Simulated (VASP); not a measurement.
# Cr3Au3S2 (R-3m) in VASP: density of states with PBE

Aim: the density of states of Cr3Au3S2 with PBE.

All numbers are computed with VASP 6.6.1; they aren't measurements. Logs are shortened: lines on timing, memory, paths and dates and some standing lists are left out, and cuts for length are marked.

### 1 Starting point

The structure is trigonal, space group R-3m (No. 166). Conventional cell: a = 5.209 Å, b = 5.209 Å, c = 17.537 Å, α = 90.00°, β = 90.00°, γ = 120.00°. Cr (site symmetry -3m) is surrounded by 6 Au at 3.29 Å and 6 S at 3.32 Å and 6 Cr at 3.36 Å. Around Cr (site symmetry 3m) lie 1 Cr at 2.85 Å and 4 S at 2.91 to 3.01 Å and 6 Au at 2.97 Å. Around Au (site symmetry 2/m) lie 2 S at 2.13 Å. S (site symmetry 3m) has 3 Au at 2.13 Å as nearest neighbours.

The cell was built by a generator and needn't be a form met in nature.

### 2 Density of states, PBE

File POSCAR:

```
Cr3Au3S2
1.0
    2.6046700000      4.5114200000      0.0000000000
   -2.6046700000      4.5114200000      0.0000000000
   -2.6046700000      1.5038040000      5.8456520000
Cr Au S
3 3 2
Direct
    0.5000000000      0.0000000000      0.5000000000
    0.0813000000      0.8374000000      0.2439000000
    0.9187000000      0.1626000000      0.7561000000
    0.5000000000      0.5000000000      0.0000000000
    0.0000000000      0.5000000000      0.0000000000
    0.5000000000      0.0000000000      0.0000000000
    0.2471000000      0.5058000000      0.7413000000
    0.7529000000      0.4942000000      0.2587000000
```

File INCAR.step1:

```
PREC = Accurate
ENCUT = 520
EDIFF = 1E-7
ISMEAR = 0
SIGMA = 0.0582
LREAL = False
LASPH = True
NELM = 100
ALGO = Fast
ISIF = 2
LWAVE = False
LCHARG = True
LMAXMIX = 4
GGA = PE
NBANDS = 50
```

File KPOINTS.step1:

```
regular mesh
0
Gamma
  8 8 8
```

File INCAR.step2:

```
PREC = Accurate
ENCUT = 520
EDIFF = 1E-7
ISMEAR = -5
SIGMA = 0.0582
LREAL = False
LASPH = True
NELM = 100
ALGO = Fast
ISIF = 2
LWAVE = False
LCHARG = False
LMAXMIX = 4
GGA = PE
LORBIT = 11
NBANDS = 50
NEDOS = 2001
ICHARG = 11
```

File KPOINTS.step2:

```
regular mesh
0
Gamma
  12 12 12
```

Potentials or basis: VASP PAW PBE potentials, release 64 (Cr_pv, Au, S).

Started as:

```sh
$ cat potpaw_PBE.64/Cr_pv/POTCAR potpaw_PBE.64/Au/POTCAR potpaw_PBE.64/S/POTCAR > POTCAR
$ cp INCAR.step1 INCAR
$ cp KPOINTS.step1 KPOINTS
$ mpirun -np 1 vasp_std > vasp.out
$ cp INCAR.step2 INCAR
$ cp KPOINTS.step2 KPOINTS
$ mpirun -np 1 vasp_std > vasp.out
```

OUTCAR:

```text
PREC = Accurate
   ENCUT = 520
   EDIFF = 1E-7
   ISMEAR = -5
   LREAL = False
   LASPH = True
   NELM = 100
   ISIF = 2
   GGA = PE
   LORBIT = 11
   ICHARG = 11

 ion  position               nearest neighbor table
   1  0.500  0.000  0.500-   6 3.29   6 3.29   5 3.29   5 3.29   4 3.29   4 3.29
   2  0.081  0.837  0.244-   3 2.85   7 2.91   5 2.97   6 2.97   4 2.97   4 2.97   6 2.97   5 2.97

   3  0.919  0.163  0.756-   2 2.85   8 2.91   5 2.97   6 2.97   4 2.97   4 2.97   6 2.97   5 2.97

   4  0.500  0.500  0.000-   7 2.13   8 2.13   5 2.60   6 2.60   6 2.60   5 2.60   3 2.97   2 2.97
                             3 2.97   2 2.97   1 3.29   1 3.29
   5  0.000  0.500  0.000-   7 2.13   8 2.13   4 2.60   4 2.60   6 2.60   6 2.60   2 2.97   3 2.97
                             2 2.97   3 2.97   1 3.29   1 3.29
   6  0.500  0.000  0.000-   7 2.13   8 2.13   4 2.60   4 2.60   5 2.60   5 2.60   3 2.97   2 2.97
                             2 2.97   3 2.97   1 3.29   1 3.29
   7  0.247  0.506  0.741-   4 2.13   5 2.13   6 2.13   2 2.91
   8  0.753  0.494  0.259-   4 2.13   6 2.13   5 2.13   3 2.91

  LATTYP: Found a trigonal (rhomboedric) cell.
 ALAT       =     6.5739926669
 COS(alpha) =     0.6860380766

  Lattice vectors:

 A1 = (   2.6046700000,   1.5038040000,   5.8456520000)
 A2 = (  -2.6046700000,   1.5038040000,   5.8456520000)
 A3 = (   0.0000000000,  -3.0076160000,   5.8456520000)

Analysis of symmetry for initial positions (statically):
=====================================================================
 Subroutine PRICEL returns:
 Original cell was already a primitive cell.

 Routine SETGRP: Setting up the symmetry group for a
 trigonal (rhombohedral) supercell.

 Subroutine GETGRP returns: Found 12 space group operations
 (whereof 12 operations were pure point group operations)
 out of a pool of 12 trial point group operations.

The static configuration has the point symmetry D_3d.

Analysis of symmetry for dynamics (positions and initial velocities):
=====================================================================
 Subroutine PRICEL returns:
 Original cell was already a primitive cell.

 Routine SETGRP: Setting up the symmetry group for a
 trigonal (rhombohedral) supercell.

 Subroutine GETGRP returns: Found 12 space group operations
 (whereof 12 operations were pure point group operations)
 out of a pool of 12 trial point group operations.

The dynamic configuration has the point symmetry D_3d.

 Subroutine INISYM returns: Found 12 space group operations
 (whereof 12 operations are pure point group operations),
 and found     1 'primitive' translations

----------------------------------------------------------------------------------------

                                     Primitive cell

  volume of cell :     137.3817

  direct lattice vectors                    reciprocal lattice vectors
     2.604670000  4.511420000  0.000000000     0.191962897  0.110829850  0.057022489
    -2.604670000  4.511420000  0.000000000    -0.191962897  0.110829850 -0.114044827
    -2.604670000  1.503804000  5.845652000     0.000000000  0.000000000  0.171067316

  length of vectors
     5.209339327  5.209339327  6.573992667     0.228876766  0.249277420  0.171067316

  position of ions in fractional coordinates (direct lattice)
     0.500000000  1.000000000  0.500000000
     0.081300000  0.837400000  0.243900000
     0.918700000  0.162600000  0.756100000
     0.500000000  0.500000000  0.000000000
     1.000000000  0.500000000  0.000000000
     0.500000000  1.000000000  0.000000000
     0.247100000  0.505800000  0.741300000
     0.752900000  0.494200000  0.258700000

  ion indices of the primitive-cell ions
   primitive index   ion index
                 1           1
                 2           2
                 3           3
                 4           4
                 5           5
                 6           6
                 7           7
                 8           8

----------------------------------------------------------------------------------------

 KPOINTS: regular mesh

Automatic generation of k-mesh.
 Grid dimensions read from file:
 generate k-points for:   12   12   12

 Generating k-lattice:

  Cartesian coordinates                     Fractional coordinates (reciprocal lattice)
     0.015996908  0.009235821  0.004751874     0.083333333 -0.000000000 -0.000000000
    -0.015996908  0.009235821 -0.009503736    -0.000000000  0.083333333 -0.000000000
     0.000000000  0.000000000  0.014255610     0.000000000  0.000000000  0.083333333

  Length of vectors
     0.019073064  0.020773118  0.014255610

  Shift w.r.t. Gamma in fractional coordinates (k-lattice)
     0.000000000  0.000000000  0.000000000

 TETIRR: Found   2570 inequivalent tetrahedra from    10368

 Subroutine IBZKPT returns following result:
 ===========================================

 Found    189 irreducible k-points:

 Following reciprocal coordinates:
            Coordinates               Weight
  0.000000  0.000000  0.000000      1.000000
  0.083333  0.000000  0.000000      6.000000
  0.166667  0.000000  0.000000      6.000000
  0.250000  0.000000  0.000000      6.000000
  0.333333 -0.000000  0.000000      6.000000
  0.416667  0.000000  0.000000      6.000000
[... 16 lines left out ...]
 -0.416667  0.166667 -0.000000     12.000000
 -0.333333  0.166667  0.000000     12.000000
 [... further k-points ...]
   k-points           NKPTS =    189   k-points in BZ     NKDIM =    189   number of bands    NBANDS=     50
   number of dos      NEDOS =   2001   number of ions     NIONS =      8
   total plane-waves  NPLWV =  80000
   dimension x,y,z NGX =    40 NGY =   40 NGZ =   50
   dimension x,y,z NGXF=    80 NGYF=   80 NGZF=  100
   ions per type =               3   3   2
   NGX,Y,Z   is equivalent  to a cutoff of  12.77, 12.77, 12.64 a.u.
   NGXF,Y,Z  is equivalent  to a cutoff of  25.53, 25.53, 25.29 a.u.
 SYSTEM =  unknown system
   PREC   = accura    normal or accurate (medium, high low for compatibility)
   ISTART =      0    job   : 0-new  1-cont  2-samecut
   ICHARG =     11    charge: 1-file 2-atom 10-const
   ISPIN  =      1    spin polarized calculation?
   LNONCOLLINEAR =      F non collinear calculations
   LSORBIT =      F    spin-orbit coupling
   LASPH  =      T    aspherical Exc in radial PAW
   ENCUT  =  520.0 eV  38.22 Ry    6.18 a.u.   9.69  9.69 12.22*2*pi/ulx,y,z
   NELM   =    100;   NELMIN=  2; NELMDL=  0     # of ELM steps
   EDIFF  = 0.1E-06   stopping-criterion for ELM
   LREAL  =      F    real-space projection
   EDIFFG = 0.1E-05   stopping-criterion for IOM
   NSW    =      0    number of steps for IOM
   IBRION =     -1    ionic relax: 0-MD 1-quasi-New 2-CG
   NFREE  =      0    steps in history (QN), initial steepest desc. (CG)
   ISIF   =      2    stress and relaxation
   ISYM   =      2    0-nonsym 1-usesym 2-fastsym
   POTIM  = 0.5000    time-step for ionic-motion
   TEBEG  =    0.0;   TEEND  =   0.0 temperature during run
   PSTRESS=    0.0 pullay stress
   NELECT =      81.0000    total number of electrons
   NUPDOWN=      -1.0000    fix difference up-down
   EMIN   =  10.00;   EMAX   =-10.00  energy-range for DOS
   EFERMI =   0.00;   METHOD = LEGACY
   ISMEAR =    -5;   SIGMA  =   0.06  broadening in eV -4-tet -1-fermi 0-gaus
   EFERMI_NEDOS =   21; number of points for ismear=-14 and -15
   IALGO  =     68    algorithm
   IMIX   =      4    mixing-type and parameters
     AMIX     =   0.40;   BMIX     =  1.00
     AMIX_MAG =   1.60;   BMIX_MAG =  1.00
  volume/ion in A,a.u.               =      17.17       115.89
  Fermi-wavevector in a.u.,A,eV,Ry     =   1.372757  2.594134 25.639643  1.884461
  Thomas-Fermi vector in A             =   2.498335
   LORBIT       =     11    0 simple, 1 ext, 2 COOP (PROOUT), +10 PAW based schemes
   GGA     = PE    functional components
   LHFCALC =     F    Hartree Fock is set to
   AEXX    =    0.0000 exact exchange contribution
   IVDW    =     0    specifies the selected vdW correction
   LEPSILON=     F    determine dielectric tensor
   LRPA    =     F    only Hartree local field effects (RPA)
 non-spin polarized calculation
 RMM-DIIS sequential band-by-band and
 Fermi weights with tetrahedron method with Bloechl corrections
  energy-cutoff  :      520.00
  volume of cell :      137.38
 maximum number of plane-waves:      3727

 number of electron      80.9999993 magnetization

 Free energy of the ion-electron system (eV)
  ---------------------------------------------------
  ext. energy  EPLUGINS =         0.00000000
  ---------------------------------------------------
  free energy    TOTEN  =       -31.35727130 eV

  energy without entropy =      -31.35727130  energy(sigma->0) =      -31.35727130

 E-fermi :   8.6058     XC(G=0): -11.5108

 val. band max:        8.6109555335   @ k =  -0.0833  -0.2500   0.3333
 cond. band min:       8.5980791120   @ k =  -0.4167   0.5000   0.1667
 fundamental gap:     -0.0128764215
 Fermi energy:         8.6058154003

 k-point     1 :       0.0000    0.0000    0.0000
  band No.  band energies     occupation
      1     -34.4301      2.00000
      2     -34.4278      2.00000
      3     -34.4278      2.00000
      4     -34.4091      2.00000
      5     -34.4091      2.00000
      6     -34.4089      2.00000
[... 42 lines left out ...]
     49       9.7370      0.00000
     50       9.7498      0.00000
[... 1217 lines left out ...]
     49      10.4004      0.00000
     50      11.1980      0.00000

 [... further k-points ...]

------------------------ aborting loop because EDIFF is reached ----------------------------------------

  FORCE on cell =-STRESS in cart. coord.  units (eV):
  Direction    XX          YY          ZZ          XY          YZ          ZX
  --------------------------------------------------------------------------------------
  -------------------------------------------------------------------------------------
  Total       23.9200454     23.9200372     12.7743363     -0.0000000     -0.0000058      0.0000000
  in kB      278.9611085    278.9610124    148.9772686     -0.0000000     -0.0000680      0.0000000
  external PRESSURE =     235.6331298 kB  Pullay stress =       0.0000000 kB

 VOLUME and BASIS-vectors are now :
 -----------------------------------------------------------------------------
  energy-cutoff  :      520.00
  volume of cell :      137.38
      direct lattice vectors                 reciprocal lattice vectors
     2.604670000  4.511420000  0.000000000     0.191962897  0.110829850  0.057022489
    -2.604670000  4.511420000  0.000000000    -0.191962897  0.110829850 -0.114044827
    -2.604670000  1.503804000  5.845652000     0.000000000  0.000000000  0.171067316

 POSITION                                       TOTAL-FORCE (eV/Angst)
 -----------------------------------------------------------------------------------
      0.00000      3.00761      2.92283         0.000000      0.000000      0.000000
     -2.60467      4.51142      1.42575         0.000000      0.000000     -0.086763
      0.00000      6.01522      4.41990         0.000000     -0.000000      0.086763
      0.00000      4.51142      0.00000         0.000000     -0.000000      0.000000
     -1.30234      2.25571      0.00000         0.000000     -0.000000      0.000000
      1.30234      2.25571      0.00000         0.000000     -0.000000      0.000000
     -2.60467      4.51142      4.33338         0.000000      0.000005    -11.104611
      0.00000      6.01523      1.51227        -0.000000     -0.000005     11.104611
 -----------------------------------------------------------------------------------
    total drift:                                0.000000     -0.000000     -0.000000

  FREE ENERGIE OF THE ION-ELECTRON SYSTEM (eV)
  ---------------------------------------------------
  free  energy   TOTEN  =       -31.3572712951 eV

  energy  without entropy=      -31.3572712951  energy(sigma->0) =      -31.35727130

 total charge

# of ion       s       p       d       tot
------------------------------------------
    1        0.205   6.063   4.066  10.334
    2        0.204   6.115   4.133  10.451
    3        0.204   6.115   4.133  10.451
    4        0.689   0.736   8.807  10.233
    5        0.689   0.736   8.807  10.233
    6        0.689   0.736   8.807  10.233
    7        1.362   2.371   0.000   3.733
    8        1.362   2.371   0.000   3.733
--------------------------------------------------
tot          5.403  25.242  38.754  69.399
```

It took 25 min on 1 thread of Intel Xeon Platinum 8559C (Emerald Rapids), shared host; peak memory 1 GiB.

What came out:

| Quantity | Value |
| --- | --- |
| Valence electrons inside the program's atomic spheres | Cr 10.33, 10.45; Au 10.23; S 3.73 |

States per cell in windows of 0.5 eV (zero at the Fermi level; states under -8 eV left out):
```tsv
from (eV)	total	Cr1_d	Cr2_d	Cr3_d	Au4_d	Au5_d	Au6_d
-8.0	2.88	0.00	0.01	0.01	0.62	0.62	0.62
-7.5	2.18	0.00	0.01	0.01	0.42	0.42	0.42
-7.0	3.97	0.01	0.02	0.02	0.83	0.83	0.83
-6.5	3.16	0.01	0.02	0.02	0.70	0.70	0.70
-6.0	3.87	0.01	0.04	0.04	0.81	0.81	0.81
-5.5	3.87	0.01	0.04	0.04	0.94	0.94	0.94
-5.0	2.94	0.01	0.03	0.03	0.71	0.71	0.71
-4.5	1.58	0.01	0.02	0.02	0.32	0.32	0.32
-4.0	2.59	0.03	0.03	0.03	0.36	0.36	0.36
-3.5	1.18	0.02	0.02	0.02	0.17	0.17	0.17
-3.0	1.62	0.03	0.04	0.04	0.22	0.22	0.22
-2.5	0.92	0.04	0.05	0.05	0.09	0.09	0.09
-2.0	0.98	0.05	0.11	0.11	0.09	0.09	0.09
-1.5	2.76	0.25	0.52	0.52	0.15	0.15	0.15
-1.0	6.45	1.54	1.45	1.45	0.15	0.15	0.15
-0.5	7.46	2.06	1.73	1.73	0.09	0.09	0.09
0.0	10.22	3.40	2.60	2.60	0.09	0.09	0.09
0.5	4.82	0.96	1.36	1.36	0.07	0.07	0.07
1.0	1.21	0.10	0.19	0.19	0.03	0.03	0.03
1.5	1.36	0.10	0.17	0.17	0.05	0.05	0.05
2.0	1.77	0.14	0.15	0.15	0.06	0.06	0.06
2.5	0.10	0.01	0.01	0.01	0.00	0.00	0.00
3.0	0.00	0.00	0.00	0.00	0.00	0.00	0.00
3.5	0.00	0.00	0.00	0.00	0.00	0.00	0.00
4.0	0.00	0.00	0.00	0.00	0.00	0.00	0.00
4.5	0.00	0.00	0.00	0.00	0.00	0.00	0.00
```

Caveat: the run has no spin polarisation; tetrahedron occupations give inexact forces and stress in metals.
